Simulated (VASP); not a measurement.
Method: PBE GGA with D3 dispersion (Becke-Johnson damping), VASP's PBE PAW potentials (set 64) (plane waves; VASP).

Input for VASP

INCAR:
```
SYSTEM=FeBiO3
PREC=Accurate; ENCUT=520; LREAL=.FALSE.
LASPH=.TRUE.; ICHARG=11
EDIFF=1E-7; NELM=100; ALGO=Normal
LMAXMIX=4
ISMEAR=0; SIGMA=0.05
GGA=PE; IVDW=12
MAGMOM=0.0 0.0 3.1 3.1 0.1 0.1 0.1 0.1 0.1 0.1
ISPIN=2
LWAVE=.FALSE.; LCHARG=.FALSE.; LORBIT=11
```

POSCAR:
```
FeBiO3
1
    2.7606958641     1.5938883915     4.5292425059
   -2.7606958641     1.5938883915     4.5292425059
   -0.0000000000    -3.1877767831     4.5292425059
Bi Fe O
2 2 6
Direct
  0.9935318150   0.9935318150   0.9935318150
  0.4935318150   0.4935318150   0.4935318150
  0.2172816945   0.2172816945   0.2172816945
  0.7172816945   0.7172816945   0.7172816945
  0.3972482037   0.5306327848   0.9464055020
  0.9464055020   0.3972482037   0.5306327848
  0.5306327848   0.9464055020   0.3972482037
  0.4464055020   0.0306327848   0.8972482037
  0.0306327848   0.8972482037   0.4464055020
  0.8972482037   0.4464055020   0.0306327848
```

### KPOINTS
```
k-points along high-symmetry lines
12
Line-mode
Reciprocal
  0.000000   0.000000   0.000000 ! GAMMA
  0.500000   0.500000   0.500000 ! T

  0.500000   0.500000   0.500000 ! T
  0.752478   0.247522   0.500000 ! H_2

  0.500000  -0.247522   0.247522 ! H_0
  0.500000   0.000000   0.000000 ! L

  0.500000   0.000000   0.000000 ! L
  0.000000   0.000000   0.000000 ! GAMMA

  0.000000   0.000000   0.000000 ! GAMMA
  0.373761  -0.373761   0.000000 ! S_0

  0.626239   0.000000   0.373761 ! S_2
  0.500000   0.000000   0.500000 ! F

  0.500000   0.000000   0.500000 ! F
  0.000000   0.000000   0.000000 ! GAMMA
```

POTCAR, in this order: Bi_d Fe O (PBE.64 set). Program: vasp_std. Read from the step before: CHGCAR.

The run wrote:

File OSZICAR:
```
       N       E                     dE             d eps       ncg     rms          rms(c)
DAV:   1     0.106028538360E+04    0.10603E+04   -0.39258E+04 17488   0.200E+03
DAV:   2     0.117443999120E+03   -0.94284E+03   -0.90215E+03 18120   0.564E+02
DAV:   3    -0.517966675799E+02   -0.16924E+03   -0.15386E+03 19888   0.233E+02
DAV:   4    -0.655077793603E+02   -0.13711E+02   -0.13341E+02 19580   0.656E+01
DAV:   5    -0.659938338026E+02   -0.48605E+00   -0.48439E+00 21732   0.124E+01
DAV:   6    -0.660137356020E+02   -0.19902E-01   -0.19898E-01 23876   0.213E+00
DAV:   7    -0.660141724442E+02   -0.43684E-03   -0.43684E-03 22648   0.283E-01
DAV:   8    -0.660141789885E+02   -0.65443E-05   -0.65449E-05 24116   0.402E-02
DAV:   9    -0.660141791011E+02   -0.11266E-06   -0.11170E-06 21056   0.552E-03
DAV:  10    -0.660141791028E+02   -0.16453E-08   -0.27787E-08 12076   0.104E-03
   1 F= -.68408468E+02 E0= -.68403422E+02  d E =-.100911E-01  mag=     7.1736
```

OUTCAR:
```



 magnetization (x)

# of ion       s       p       d       tot
------------------------------------------
    1        0.006   0.025   0.001   0.031
    2        0.006   0.025   0.001   0.031
    3        0.020   0.024   3.002   3.046
    4        0.020   0.024   3.002   3.046
    5        0.012   0.074   0.000   0.086
    6        0.012   0.074   0.000   0.086
    7        0.012   0.074   0.000   0.086
    8        0.012   0.074   0.000   0.086
    9        0.012   0.074   0.000   0.086
   10        0.012   0.074   0.000   0.086
--------------------------------------------------
tot          0.125   0.543   6.006   6.674
```
(Selected blocks of OUTCAR.)

**OUTCAR**
```
 val. band max:        7.3278819178   @ k =   0.5000  -0.0450   0.0450

 cond. band min:       7.3304424667   @ k =   0.7295   0.2705   0.5000



 spin component 1

 k-point     1 :       0.0000    0.0000    0.0000
  band No.  band energies     occupation
      1     -16.3653      1.00000
      2     -16.3653      1.00000
      3     -16.3207      1.00000
      4     -16.3013      1.00000
      5     -16.3013      1.00000
      6     -16.2391      1.00000
      7     -16.2313      1.00000
      8     -16.2313      1.00000
      9     -16.2012      1.00000
     10     -16.2012      1.00000
     11     -12.9733      1.00000
     12     -11.1059      1.00000
     13     -11.1059      1.00000
     14     -11.1020      1.00000
     15     -10.8803      1.00000
     16     -10.8803      1.00000
     17      -3.8490      1.00000
     18      -2.4532      1.00000
     19      -0.1906      1.00000
     20      -0.1906      1.00000
     21      -0.1542      1.00000
     22       0.7147      1.00000
     23       0.8347      1.00000
     24       0.8347      1.00000
     25       1.0869      1.00000
     26       1.1381      1.00000
     27       1.1381      1.00000
     28       3.6211      1.00000
     29       3.6211      1.00000
     30       3.6693      1.00000
     31       3.7899      1.00000
     32       3.7899      1.00000
     33       4.4447      1.00000
     34       4.4447      1.00000
     35       4.5359      1.00000
     36       4.5856      1.00000
     37       4.6844      1.00000
     38       4.6844      1.00000
     39       4.7981      1.00000
     40       4.7981      1.00000
     41       5.2164      1.00000
     42       5.3195      1.00000
     43       5.5031      1.00000
     44       5.5031      1.00000
     45       8.5352      0.00000
     46       8.5352      0.00000
     47      11.5649      0.00000
     48      11.5649      0.00000
     49      11.7892      0.00000
     50      11.8832      0.00000
...
```

The density is held fixed in this step, so its total energy and stress have no physical meaning. The moments were started parallel, and other spin orders were not tried in this run. Unless said otherwise, spin-orbit coupling is left out, though it shifts the bands of the heavy elements here.

The structure comes from a measured FeBiO3 entry (R3c) of the Crystallography Open Database, whose conditions weren't checked. It was relaxed first.
